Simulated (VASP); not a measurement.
A convergence study with VASP on HfN (rock salt): one setting is varied, all else stays as given below, so the limit is that of these other settings. The cell's lengths are 1 % over those of the tabulated start and one atom is moved, so it is off equilibrium.

```xyz
2
Lattice="0.0000 2.2826 2.2826 2.2826 0.0000 2.2826 2.2826 2.2826 0.0000" Properties=species:S:1:pos:R:3 pbc="T T T"
Hf     0.0000     0.0000     0.0000
N      2.3432     2.2826     2.2826
```

The numbers are results of PBE GGA, VASP's PBE PAW potentials (set 64) (plane waves; VASP 6.6.1), not measurements. The tightest run used: 1000 eV cut-off, 15×15×15 Γ-centred mesh, first-order Methfessel-Paxton smearing of 0.10 eV, potentials Hf_pv N.

The reference is ENCUT = 1000, which took about 2 core-minutes. The timings are rough (shared machines, no repeats); factors under 2 mean little.

**Question.** Of the settings ENCUT = 250; ENCUT = 300; ENCUT = 350; ENCUT = 400; ENCUT = 450; ENCUT = 500; ENCUT = 550; ENCUT = 600; ENCUT = 650; ENCUT = 700; ENCUT = 750; ENCUT = 800; ENCUT = 850; ENCUT = 1000, which is the lowest that keeps the difference from the reference in E (eV/atom) within 0.005 from there on, and what does it cost?

**Answer.** ENCUT = 400; its cost over the reference is about 1/4.
```json
[
 {"setting": "ENCUT = 250", "difference in E (eV/atom)": "0.0217", "cost over the reference": "about 1/5"},
 {"setting": "ENCUT = 300", "difference in E (eV/atom)": "0.0036", "cost over the reference": "about 1/4"},
 {"setting": "ENCUT = 350", "difference in E (eV/atom)": "0.0143", "cost over the reference": "about 1/5"},
 {"setting": "ENCUT = 400", "difference in E (eV/atom)": "0.0027", "cost over the reference": "about 1/4"},
 {"setting": "ENCUT = 450", "difference in E (eV/atom)": "0.0025", "cost over the reference": "about 1/4"},
 {"setting": "ENCUT = 500", "difference in E (eV/atom)": "0.0037", "cost over the reference": "about 1/4"},
 {"setting": "ENCUT = 550", "difference in E (eV/atom)": "0.0037", "cost over the reference": "within a factor of 2"},
 {"setting": "ENCUT = 600", "difference in E (eV/atom)": "0.0028", "cost over the reference": "within a factor of 2"},
 {"setting": "ENCUT = 650", "difference in E (eV/atom)": "0.0017", "cost over the reference": "about 1/2"},
 {"setting": "ENCUT = 700", "difference in E (eV/atom)": "0.0009", "cost over the reference": "within a factor of 2"},
 {"setting": "ENCUT = 750", "difference in E (eV/atom)": "0.0004", "cost over the reference": "within a factor of 2"},
 {"setting": "ENCUT = 800", "difference in E (eV/atom)": "0.0001", "cost over the reference": "within a factor of 2"},
 {"setting": "ENCUT = 850", "difference in E (eV/atom)": "0.0001", "cost over the reference": "within a factor of 2"},
 {"setting": "ENCUT = 1000", "difference in E (eV/atom)": "0.0000", "cost over the reference": "reference"}
]
```

Left out are rungs that failed or repeat a setting and relaxations that didn't move; long series are thinned to 24 rows.

The compound is HfN in the rock salt structure. The cell was not relaxed at this level, it is distorted from the ideal structure. The electron count is odd and the run is not spin-polarised, which forces a metal.
